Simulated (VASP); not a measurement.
All values below come from PBEsol GGA, VASP's PBE PAW potentials (set 64) (plane waves; VASP).

Input for VASP

INCAR:
```
SYSTEM = BaTiO3
PREC = Accurate; ENCUT = 620; LREAL = F
LASPH = T
EDIFF = 1E-6; NELM = 100; ALGO = Normal
LMAXMIX = 4
ISMEAR = 0; SIGMA = 0.05
GGA = PS
IBRION = 2; NSW = 40; ISIF = 3
EDIFFG = -0.02; PSTRESS = 300
LWAVE = F; LCHARG = F
```

File POSCAR:
```
BaTiO3
1
    3.8200855651     0.0000000000     0.0000000000
    0.0000000000     3.8200855651     0.0000000000
    0.0000000000    -0.0000000000     3.8199233592
Ba Ti O
1 1 3
Direct
  0.0000000000   0.0000000000   0.9928063669
  0.5000000000   0.5000000000   0.4932759566
  0.5000000000   0.5000000000   0.9925089422
  0.0000000000   0.5000000000   0.4927043672
  0.5000000000   0.0000000000   0.4927043672
```

KPOINTS:
```
Regular mesh
0
Gamma
  6 6 6
0 0 0
```

POTCAR, in this order: Ba_sv Ti_sv O (PBE.64 set). Program: vasp_std.

Unless said otherwise, spin-orbit coupling is left out, though it shifts the bands of the heavy elements here.

What does the run give for the energy per atom (σ→0), pressure, band gap (on the k-mesh)?

The energy per atom (σ→0) comes out as -8.271 eV/atom, the band gap (on the k-mesh) comes out as 1.92 eV and the pressure is 29.78 GPa.

### OSZICAR
```
...
DAV:   9    -0.413583325697E+02    0.37556E-01   -0.27115E-01  2568   0.542E+00    0.830E-01
DAV:  10    -0.413631565616E+02   -0.48240E-02   -0.12923E-01  2392   0.244E+00    0.820E-01
DAV:  11    -0.413545645290E+02    0.85920E-02   -0.59318E-02  2824   0.187E+00    0.141E-01
DAV:  12    -0.413544674169E+02    0.97112E-04   -0.20787E-03  2464   0.476E-01    0.348E-02
DAV:  13    -0.413544763260E+02   -0.89091E-05   -0.26282E-04  2752   0.134E-01    0.244E-02
DAV:  14    -0.413544764510E+02   -0.12496E-06   -0.42323E-05  2560   0.560E-02    0.462E-03
DAV:  15    -0.413544768532E+02   -0.40225E-06   -0.46224E-06  2136   0.228E-02
   1 F= -.30916616E+02 E0= -.30916616E+02  d E =-.309166E+02
```

The compound is BaTiO3, started in the tetragonal perovskite structure. It was relaxed first under an external pressure of 30 GPa, which left it practically cubic, with almost no polar displacement. F and E0 in the last line of the OSZICAR include the pressure–volume term; the energy per atom above doesn't.
